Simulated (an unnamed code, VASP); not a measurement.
# Mo2N: VASP beside the unnamed code

Wanted: the spread between two codes on one cell, functional and k mesh. The structure shown is the start of the unnamed-code relaxation below; VASP solves that cell, so the two are compared at the walk's first step.

Main program and level: unnamed code; plane waves, with VASP 6.6.1 beside it; PBE.

## 1. Set-up

The cell holds 3 atoms: 1 N and 2 Mo. Cell: a = 2.773 Å, b = 2.773 Å, c = 28.600 Å, α = 90.0°, β = 90.0°, γ = 120.0°. Vacuum lies along c.

## 2. The unnamed code: relaxation, PBE

The unnamed code runs on its PAW soft_1 files.

The two programs are compared at the cell with which this relaxation starts, whose forces are those of its first step.

input.yaml reads:

```yaml
crystal:
  lattice:
    - [2.7731339878, 0.0, 0.0]
    - [-1.3865669939, 2.4016044815, 0.0]
    - [0.0, 0.0, 28.6]
  atoms:
    - { symbol: "N", position: [0.0, 0.0, 0.3496503497] }
    - { symbol: Mo, position: [0.3333333333, 0.6666666667, 0.3982745419] }
    - { symbol: Mo, position: [0.6666666667, 0.3333333333, 0.3010261574] }
  periodic: [true, true, false]
kpoints:
  mp_grid: { grid: [18, 18, 1] }
hamiltonian:
  xc: pbe
  pseudopotentials: { kind: paw, paw: { folder: soft_1 } }
scf:
  occupations: { method: methfessel_paxton, width: 0.2 }
output:
  forces: true
  stress: true
  eigenvalues: true
relax:
  adjacent_minimum: "off"
  f_tol: 0.001
  max_steps: 60
```

Started as:

```bash
$ dft run input.yaml --threads 4 --pin off --max-ram 16384MiB --backend cpu --events-out ev --progress --plain --runs-dir out
```

Numbers of over 12 decimals in the logs are rounded to 6 here.

Output:

```text
Warning: output.stress: scf.convergence.dr2_threshold = 1e-9 eV (the default of a walk held to its f_tol) is looser than the 3e-10 eV advised for a printed stress (1e-10 eV for each atom of the cell: 3). What an SCF threshold leaves in a stress goes as its square root, and in the free energy as the threshold itself, and one threshold admits the most on a small cell: [figures from the program's tests cut] Every solve  [...]
Engine: dft, aarch64-unknown-linux-gnu
Pseudopotentials: kind: paw
Pseudopotential: N, paw, valence charge 5, recommended cutoff 420 eV (normal), soft_1/N.paw
Pseudopotential: Mo, paw, valence charge 14, recommended cutoff 420 eV (normal), soft_1/Mo.paw
Functional definition: PBE
  parameter kappa = 0.804
  parameter beta = 0.066725
  exchange = pbe_x(kappa = kappa, mu = beta*pi^2/3)
  correlation = pbe_c(beta = beta)
Crystal: 3 atoms, lattice volume = 190.475 Å³
Basis set: ecut = 420 eV, 3731 PW (Γ), exchange–correlation on 40×40×384 points (8 copies of the dense FFT grid, shifted against one another)
Bands: 21, of which v1, the nominal top of the filled ones, is band 17 counted from 1 (16 counted from 0)
Symmetry: 12 space group operations
Space group: P-3m1 (ITA 164), of the structure as read, at distance tolerance 5.8e-5 Å
k-points: 37 of 324
Non-local potential: N, projectors of the file, l = 0: 2, l = 1: 2, l = 2: 1
Non-local potential: Mo, projectors of the file, l = 0: 3, l = 1: 2, l = 2: 2, l = 3: 1
PAW form: soft (Blöchl's): semilocal exchange-correlation on the pseudo side does not see the compensation charge
PAW one-centre angular grid: N, 110 points (default); XC on 64 Gauss nodes
PAW one-centre angular grid: Mo, 590 points (default); XC on 64 Gauss nodes
Initial density: superposition of atomic densities (neutral atoms: chi_scale 0, normalization atom)
Initial wavefunctions: pseudopotential atomic-orbital guess
Functional: x = pbe(κ = 0.804, μ = 0.219515), c = pbe(β = 0.066725)
SCF iter   1: F=—  HF=-10297.532641 eV  |F-HF|=—  |Δ(HF+E_count)|=         —  Δρ=7.78e-2  dr2=1.56e1  ethr=3.10e-3  ⟨swp⟩=11.6  Hψ=6429  notcnv=0
preconditioner: auto → LDOS  [metal: Δε(μ)=0.063 eV  Ē_g=8.149 eV  σ=0.200 eV  W_gap=0.26  n_scr=18 (ndim 8)  ℏωp=11.1 eV  f_vac=0.733  D(μ)=2.12/eV (n_scr^D=12)  β→1.0]
SCF iter   2: F=—  HF=-10294.587359 eV  |F-HF|=—  |Δ(HF+E_count)|=    2.95e0  S|Δr|=    0.00e0  Δρ=4.58e-2  dr2=3.64e0  ethr=3.10e-3  ⟨swp⟩=5.1  Hψ=2667  notcnv=0  defer=8
SCF iter   3: F=—  HF=-10293.899286 eV  |F-HF|=—  |Δ(HF+E_count)|=   6.88e-1  S|Δr|=    0.00e0  Δρ=7.60e-3  dr2=1.44e-1  ethr=3.10e-3  ⟨swp⟩=3.4  Hψ=2275  notcnv=0  defer=1
SCF iter   4: F=—  HF=-10293.878827 eV  |F-HF|=—  |Δ(HF+E_count)|=   2.05e-2  S|Δr|=    0.00e0  Δρ=1.28e-3  dr2=3.76e-3  ethr=4.37e-4  ⟨swp⟩=3.5  Hψ=2010  notcnv=0
SCF iter   5: F=—  HF=-10293.878601 eV  |F-HF|=—  |Δ(HF+E_count)|=   2.25e-4  S|Δr|=    0.00e0  Δρ=4.23e-4  dr2=3.78e-4  ethr=1.14e-5  ⟨swp⟩=4.4  Hψ=2059  notcnv=0
SCF iter   6: F=—  HF=-10293.878742 eV  |F-HF|=—  |Δ(HF+E_count)|=   1.41e-4  S|Δr|=    0.00e0  Δρ=1.80e-4  dr2=1.44e-4  ethr=1.15e-6  ⟨swp⟩=3.8  Hψ=1939  notcnv=0
SCF iter   7: F=—  HF=-10293.878734 eV  |F-HF|=—  |Δ(HF+E_count)|=   8.14e-6  S|Δr|=    0.00e0  Δρ=4.74e-5  dr2=8.34e-6  ethr=4.35e-7  ⟨swp⟩=3.6  Hψ=1736  notcnv=0
SCF iter   8: F=—  HF=-10293.878847 eV  |F-HF|=—  |Δ(HF+E_count)|=   1.12e-4  S|Δr|=    0.00e0  Δρ=1.70e-5  dr2=1.21e-6  ethr=2.53e-8  ⟨swp⟩=3.8  Hψ=1703  notcnv=0
SCF iter   9: F=-10293.878847 eV  HF=-10293.878847 eV  |F-HF|=2.10e-8  |Δ(HF+E_count)|=   4.29e-7  S|Δr|=    0.00e0  Δρ=5.47e-6  dr2=7.46e-8  ethr=3.03e-10  ⟨swp⟩=11.3  Hψ=6341  notcnv=0
SCF 1 converged in 9 iterations: F = -10293.878847 eV  dr2 = 7.46e-8
  greatest PAW one-centre occupation: 0.999 electrons in one spin orbital (limit 2), on the Mo atom at site 2 (counted from 0), in its partial waves of l = 0
relax step   1: F+E_penalty+E_count = -10293.87884707 eV  Δ(F+E_penalty+E_count) = +0.000e0 eV  max|allowed force component| = 3.569e-1 eV/Å  Δτ_max = 0.0000 Å  (9 SCF iters, dr2 threshold 1.00e-7 eV, accepted)
[...]
relax step   2: F+E_penalty+E_count = -10293.88772666 eV  Δ(F+E_penalty+E_count) = -8.880e-3 eV  max|allowed force component| = 1.112e-1 eV/Å  Δτ_max = 0.0189 Å  (4 SCF iters, dr2 threshold 7.96e-6 eV, accepted)
[...]
relax step   3: F+E_penalty+E_count = -10293.88866113 eV  Δ(F+E_penalty+E_count) = -9.345e-4 eV  max|allowed force component| = 5.428e-3 eV/Å  Δτ_max = 0.0088 Å  (4 SCF iters, dr2 threshold 7.73e-7 eV, accepted)
[...]
relax step   4: F+E_penalty+E_count = -10293.88866127 eV  Δ(F+E_penalty+E_count) = -1.352e-7 eV  max|allowed force component| = 5.367e-3 eV/Å  Δτ_max = 0.0000 Å  (4 SCF iters, accepted)
[...]
relax step   5: F+E_penalty+E_count = -10293.88866342 eV  Δ(F+E_penalty+E_count) = -2.157e-6 eV  max|allowed force component| = 9.815e-5 eV/Å  Δτ_max = 0.0004 Å  (4 SCF iters, dr2 threshold 1.80e-9 eV, accepted)
[...]
relax step   6: F+E_penalty+E_count = -10293.88866342 eV  Δ(F+E_penalty+E_count) = -1.528e-10 eV  max|allowed force component| = 1.021e-4 eV/Å  Δτ_max = 0.0000 Å  (2 SCF iters, accepted)
SCF converged after 2 iterations
Stability not checked: this state was not tested for a lower state beside it, because cold or Methfessel-Paxton smearing, or corrected tetrahedra, fill the levels in a way that the test cannot read (fill_not_monotonic; see scf.lower_state_search)
Free energy (F): -10293.888663 eV
Harris-Foulkes:  -10293.888663 eV  (|F-HF|=1.54e-9)
Internal energy: -10293.889730 eV  (E = F + TS)
E sigma→0 (E₀):  -10293.888930 eV
Entropy (-TS):   0.001067 eV (0.356 meV/atom)
Fermi energy:    -5.087519 eV
--- Per-component energies (eV) ---
  E_band       = -926.838305
  E_kinetic    = 971.857452
  E_local      = -83949.386215  (includes V_loc(G=0)·N_el)
  E_nonlocal   = 333.156387
  E_hartree    = 41284.377802
  E_xc         = -409.606603
  E_vxc        = -511.741938  (∫ρ·V_xc dr)
  E_paw        = -6551.698201  (= ΣΔE_a)
  E_vpaw       = -339.484624  (= ΣTr[D̂ρ^β])
  E_aug_tail   = 0.000999  (compensation charges beyond the density's cutoff)
  E_ewald      = 38027.408648
  E_smearing   = 0.001067  (= −TS)
  E_closure    = 0.000000  (closes the sum)
  Σ components = -10293.888663   (vs F -10293.888663, Δ=0.00e0)
--- Forces (eV/Å), atoms counted from 1 ---
  atom   1  N      0.00000000     0.00000000     0.00000000
  atom   2  Mo     0.00000000     0.00000000     0.00010206
  atom   3  Mo    -0.00000000     0.00000000    -0.00010206
  max |Σ_I F_I| component: 4.63e-18 eV/Å
--- 2D stress c σ (N/m, compression-positive) ---
        1.821099       0.000000       0.000000
        0.000000       1.821099       0.000000
        0.000000       0.000000       0.000000
  P = ½ c Tr σ = 1.8211 N/m
--- Band table (eV; the first three rows and the last of 37) ---
  k-point 0: bands = [... 13 lower, -6.2676, -6.2676, -6.0932, -6.0775, -5.6313, -4.6617, -4.6617, -4.0012]
  k-point 1: bands = [... 13 lower, -6.5882, -6.1627, -6.0396, -6.0224, -5.6709, -4.7570, -4.7211, -3.9176]
  k-point 2: bands = [... 13 lower, -7.0726, -6.2603, -5.9840, -5.8527, -5.5631, -4.8158, -4.7774, -3.7794]
  k-point 36: bands = [... 13 lower, -6.6219, -6.6219, -6.4061, -4.4228, -4.4228, -3.1068, -3.1068, -2.4339]
--- Relaxed structure (6 steps of the walk, 6 accepted, 0 SCFs on fresh bases) ---
  F+E_penalty+E_count = -10293.88866342 eV   max|allowed force component| = 1.021e-4 eV/Å
  cell:  # Å, volume = 190.4752 Å³
    - [2.773134, 0.0, 0.0]
    - [-1.386567, 2.401604, 0.0]
    - [0.0, 0.0, 28.6]
  atoms:
    - { symbol: N, position: [0, 0, 0.349650] }
    - { symbol: Mo, position: [0.333333, 0.666667, 0.399229] }
    - { symbol: Mo, position: [0.666667, 0.333333, 0.300072] }
```

Run time: 14 s. Hardware: 4 threads of Arm Neoverse V1, shared host; peak memory 0.45 GiB.

The column dr2 measures how far the density is from self-consistency, as an energy; F and HF (Harris–Foulkes) agree once it is small.

## 3. VASP: single point, PBE, start cell, pair 1

The same cell, functional, mesh and smearing now go to VASP, with its own data sets.

Lines of VASP's logs that name or quote its potential files are left out.

INCAR reads:

```
SYSTEM = Mo2N
PREC = Accurate
ENCUT = 520
EDIFF = 1E-06
NELM = 120
ISMEAR = 1
SIGMA = 0.2
LREAL = .FALSE.
ALGO = Normal
GGA = PE
NBANDS = 22
LASPH = .TRUE.
LORBIT = 11
LWAVE = .FALSE.
LCHARG = .FALSE.
ISIF = 2
LDIPOL = .TRUE.
IDIPOL = 3
DIPOL = 0.5 0.5 0.35
LVHAR = .TRUE.
GGA_COMPAT = .FALSE.
NELMDL = -8
KPAR = 2
```

POSCAR reads:

```
Mo2N
1.0
    2.7731339878      0.0000000000      0.0000000000
   -1.3865669939      2.4016044815      0.0000000000
    0.0000000000      0.0000000000     28.6000000000
N Mo
1 2
Direct
    0.0000000000      0.0000000000      0.3496503497
    0.3333333333      0.6666666667      0.3982745455
    0.6666666667      0.3333333333      0.3010261538
```

KPOINTS reads:

```
Automatic mesh
0
Gamma
18 18 1
0 0 0
```

Potentials, in the order of the species: N and Mo_sv (PBE family, release 64).

Started as:

```bash
$ mpirun -np 2 vasp_std
```

Output:

```text
[banner, memory and clock lines left out]
running    2 mpi-ranks, on    1 nodes
 distrk:  each k-point on    1 cores,    2 groups
 distr:  one band on    1 cores,    1 groups

 POSCAR found type information on POSCAR N Mo
 POSCAR found :  2 types and       3 ions
 LDA part: xc-table for (Slater+PW92), standard interpolation
 POSCAR, INCAR and KPOINTS ok, starting setup
 FFT: planning ... GRIDC
 FFT: planning ... GRID_SOFT
 FFT: planning ... GRID
 WAVECAR not read
 entering main loop
       N       E                     dE             d eps       ncg     rms          rms(c)
DAV:   1     0.271260477491E+03    0.27126E+03   -0.19172E+04  2244   0.120E+03
DAV:   2    -0.159839671324E+02   -0.28724E+03   -0.27896E+03  2122   0.340E+02
DAV:   3    -0.312148590357E+02   -0.15231E+02   -0.14459E+02  2052   0.694E+01
DAV:   4    -0.317434414894E+02   -0.52858E+00   -0.51402E+00  2114   0.113E+01
DAV:   5    -0.317551974747E+02   -0.11756E-01   -0.11734E-01  2026   0.146E+00
DAV:   6    -0.317557674792E+02   -0.57000E-03   -0.56988E-03  2198   0.246E-01
DAV:   7    -0.317557749791E+02   -0.74999E-05   -0.74995E-05  2048   0.278E-02
DAV:   8    -0.317557753376E+02   -0.35851E-06   -0.35863E-06  1562   0.469E-03    0.305E+01
DAV:   9    -0.285098893349E+02    0.32459E+01   -0.21444E+01  1836   0.314E+01    0.879E+00
DAV:  10    -0.281792759536E+02    0.33061E+00   -0.37351E+00  1832   0.121E+01    0.696E+00
DAV:  11    -0.280196069677E+02    0.15967E+00   -0.81457E-01  1926   0.660E+00    0.546E-01
DAV:  12    -0.280170175524E+02    0.25894E-02   -0.34032E-02  1814   0.151E+00    0.244E-01
DAV:  13    -0.280163050402E+02    0.71251E-03   -0.24713E-03  2154   0.372E-01    0.772E-02
DAV:  14    -0.280160968868E+02    0.20815E-03   -0.41008E-04  1962   0.140E-01    0.449E-02
[...]
DAV:  19    -0.280162218664E+02   -0.60012E-04   -0.70380E-06  1476   0.107E-02    0.281E-03
DAV:  20    -0.280162496781E+02   -0.27812E-04   -0.22910E-06  1290   0.666E-03    0.137E-03
DAV:  21    -0.280162588823E+02   -0.92042E-05   -0.21658E-07  1116   0.230E-03    0.945E-04
DAV:  22    -0.280162758616E+02   -0.16979E-04   -0.92586E-07  1138   0.271E-03    0.595E-04
DAV:  23    -0.280162803496E+02   -0.44880E-05   -0.14183E-07  1084   0.187E-03    0.260E-04
DAV:  24    -0.280162840186E+02   -0.36690E-05   -0.15784E-07  1082   0.740E-04    0.165E-04
DAV:  25    -0.280162850277E+02   -0.10090E-05   -0.39778E-08  1018   0.575E-04    0.122E-04
DAV:  26    -0.280162852477E+02   -0.22003E-06   -0.10571E-08   844   0.322E-04
   1 F= -.28016285E+02 E0= -.28015928E+02  d E =-.107086E-02
```

From OUTCAR (step 3):

```text
ion  position               nearest neighbor table
   1  0.000  0.000  0.350-   2 2.12   2 2.12   2 2.12   3 2.12   3 2.12   3 2.12
   2  0.333  0.667  0.398-   1 2.12   1 2.12   1 2.12   3 3.21   3 3.21   3 3.21
   3  0.667  0.333  0.301-   1 2.12   1 2.12   1 2.12   2 3.21   2 3.21   2 3.21

  LATTYP: Found a hexagonal cell.
 ALAT       =     2.7731339878
 C/A-ratio  =    10.3132413096

 Subroutine GETGRP returns: Found 12 space group operations
 (whereof  6 operations were pure point group operations)

The static configuration has the point symmetry C_3v.
 The point group associated with its full space group is D_3d.

 Found     37 irreducible k-points:

   k-points           NKPTS =     37   k-points in BZ     NKDIM =     37   number of bands    NBANDS=     22

   dimension x,y,z NGX =    24 NGY =   24 NGZ =  216
   dimension x,y,z NGXF=    48 NGYF=   48 NGZF=  432

   ENCUT  =  520.0 eV  38.22 Ry    6.18 a.u.   5.16  5.16 53.18*2*pi/ulx,y,z

   NELECT =      33.0000    total number of electrons

 k-points in reciprocal lattice and weights: Automatic mesh
   0.00000000  0.00000000  0.00000000       0.003
   0.05555556  0.00000000  0.00000000       0.019
   0.11111111  0.00000000  0.00000000       0.019
   0.16666667 -0.00000000  0.00000000       0.019
   0.22222222  0.00000000  0.00000000       0.019
   0.27777778  0.00000000  0.00000000       0.019
   0.33333333  0.00000000  0.00000000       0.019
   0.38888889  0.00000000  0.00000000       0.019
   0.44444444  0.00000000  0.00000000       0.019
[...]
0.33333333  0.27777778  0.00000000       0.037
   0.33333333  0.33333333  0.00000000       0.006

 dipolmoment           0.000000      0.000000      0.000000 electrons x Angstroem

 average (electrostatic) potential at core
       1 -72.2335       2 -83.8011       3 -83.8011

 E-fermi :  -1.6265

 k-point     1 :       0.0000    0.0000    0.0000
  band No.  band energies     occupation
    ...
     14      -2.8744      2.00000
     15      -2.8744      2.00000
     16      -2.6799      2.00000
     17      -2.5993      2.00000
     18      -2.0971      2.00435
     19      -1.2000     -0.01018
     20      -1.2000     -0.01018
     21      -0.6548     -0.00000
     22      -0.6548     -0.00000

 k-point     2 :       0.0556    0.0000    0.0000
  band No.  band energies     occupation
    ...
     14      -3.1727      2.00000
     15      -2.7695      2.00000
     16      -2.6217      2.00000
     17      -2.5960      2.00000
     18      -2.1395      2.00172
     19      -1.3057     -0.04577
     20      -1.2794     -0.03406
     21      -0.5474     -0.00000
     22      -0.2590     -0.00000

 k-point     3 :       0.1111    0.0000    0.0000
  band No.  band energies     occupation
    ...
     14      -3.6625      2.00000
     15      -2.8648      2.00000
     16      -2.5504      2.00000
     17      -2.4596      2.00000
     18      -2.0330      2.01437
     19      -1.3718     -0.07024
     20      -1.3580     -0.06729
     21      -0.3778     -0.00000
     22       0.4453     -0.00000

  Total        1.8136159      1.8136159      1.0917976      0.0000000      0.0000000     -0.0000000
  in kB       15.2551868     15.2551868      9.1836295      0.0000000      0.0000000     -0.0000000
  external PRESSURE =      13.2313344 kB  Pullay stress =       0.0000000 kB

  energy-cutoff  :      520.00
  volume of cell :      190.48
      direct lattice vectors                 reciprocal lattice vectors
     2.773133988  0.000000000  0.000000000     0.360602843  0.208194148  0.000000000
    -1.386566994  2.401604482  0.000000000     0.000000000  0.416388297  0.000000000
     0.000000000  0.000000000 28.600000000     0.000000000  0.000000000  0.034965035

 POSITION                                       TOTAL-FORCE (eV/Angst)
 -----------------------------------------------------------------------------------
      0.00000      0.00000     10.00000        -0.000000      0.000000     -0.000000
     -0.00000      1.60107     11.39065         0.000000      0.000000      0.403141
      1.38657      0.80053      8.60935        -0.000000      0.000000     -0.403141
 -----------------------------------------------------------------------------------
    total drift:                                0.000000     -0.000000     -0.000009

  FREE ENERGIE OF THE ION-ELECTRON SYSTEM (eV)
  ---------------------------------------------------
  free  energy   TOTEN  =       -28.0162852477 eV

  energy  without entropy=      -28.0152143861  energy(sigma->0) =      -28.01592829

 vacuum level on the upper side and lower side of the slab         3.443         3.443

 total charge
# of ion       s       p       d       tot
------------------------------------------
    1        1.255   2.502   0.000   3.757
    2        2.318   6.202   3.941  12.461
    3        2.318   6.202   3.941  12.461
--------------------------------------------------
tot          5.891  14.906   7.882  28.679

[... 3 further parts left out ...]
```

This run has no spin polarisation, so a moment on Mo, if there is one, isn't seen. Its electron count is odd, so without a moment it is a metal by construction.

## 4. Comparison

Known differences besides the potentials themselves: the unnamed code cuts the interaction across the vacuum, VASP repeats the sheet with a dipole correction (LDIPOL); the cutoff is 420 eV in the unnamed code and 520 eV in VASP. Total energies have different zeros and are not compared.

Forces (eV/Å; atoms numbered as in POSCAR):

| atom | unnamed code x, y, z | VASP x, y, z |
| --- | --- | --- |
| N1 | 0.000, 0.000, 0.000 | 0.000, 0.000, 0.000 |
| Mo2 | 0.000, 0.000, 0.357 | 0.000, 0.000, 0.403 |
| Mo3 | 0.000, 0.000, -0.357 | 0.000, 0.000, -0.403 |

The forces differ by 22 meV/Å r.m.s., which is 11.5 % of the r.m.s. force of 0.190 eV/Å (both taken over all components). Where the cell holds vacuum, a pressure given here is an average over it and none of the material.

## 5. The unnamed code: relaxation, PBE

The two programs are compared at the cell with which this relaxation starts, whose forces are those of its first step.

The structure compared here is the start of the unnamed-code relaxation; VASP solves that cell, so the two are compared at the walk's first step.

input.yaml, the sections that differ from step 2:

```yaml
crystal:
  lattice:
    - [2.8011454422, 0.0, 0.0]
    - [-1.4005727211, 2.3530872193, 0.0]
    - [0.0, 0.0, 28.6]
  atoms:
    - { symbol: "N", position: [0.0, 0.0, 0.3496503497] }
    - { symbol: Mo, position: [0.3359409353, 0.6718818706, 0.3991721001] }
    - { symbol: Mo, position: [0.6640590647, 0.3281181294, 0.3001285993] }
  periodic: [true, true, false]
# kpoints, hamiltonian, scf, output, relax: as in step 2
```

Started as:

```bash
$ dft run input.yaml --threads 4 --pin off --max-ram 16384MiB --backend cpu --events-out ev --progress --plain --runs-dir out
```

Output:

```text
[...]
Crystal: 3 atoms, lattice volume = 188.512 Å³
Basis set: ecut = 420 eV, 3721 PW (Γ), exchange–correlation on 40×40×384 points (8 copies of the dense FFT grid, shifted against one another)
Bands: 21, of which v1, the nominal top of the filled ones, is band 17 counted from 1 (16 counted from 0)
Symmetry: 4 space group operations
[...]
--- Relaxed structure (4 steps of the walk, 4 accepted, 0 SCFs on fresh bases) ---
  F+E_penalty+E_count = -10293.86351167 eV   max|allowed force component| = 4.346e-4 eV/Å
  cell:  # Å, volume = 188.5123 Å³
    - [2.8011454422, 0.0, 0.0]
    - [-1.4005727211, 2.3530872193, 0.0]
    - [0.0, 0.0, 28.6]
  atoms:
    - { symbol: N, position: [0, 0.0, 0.349650] }
    - { symbol: Mo, position: [0.337282, 0.674564, 0.399546] }
    - { symbol: Mo, position: [0.662718, 0.325436, 0.299755] }
[key lines of the parts left out:]
SCF converged after 5 iterations
Free energy (F): -10293.863512 eV
Fermi energy:    -5.103861 eV
P = ½ c Tr σ = 3.4830 N/m
```

The job ended after 23 s (4 threads of Arm Neoverse V1, shared host; peak memory 0.59 GiB).

(Continued in part 2 of 2.)

[Lines on the potential files, build, host, timing and source positions are cut from VASP's logs without a mark.]

[Logs are printed without paths, hosts, clocks, repeated set-up lines and the standing remarks that a program may print on its own settings, such as how far it seeks lower states.]

[Hosts, paths, dates, database ids (printed as entryN), source tags and the programs' standing remarks are cut or masked in the printed files.]

[VASP runs that did not converge can be left out without a line of their own.]
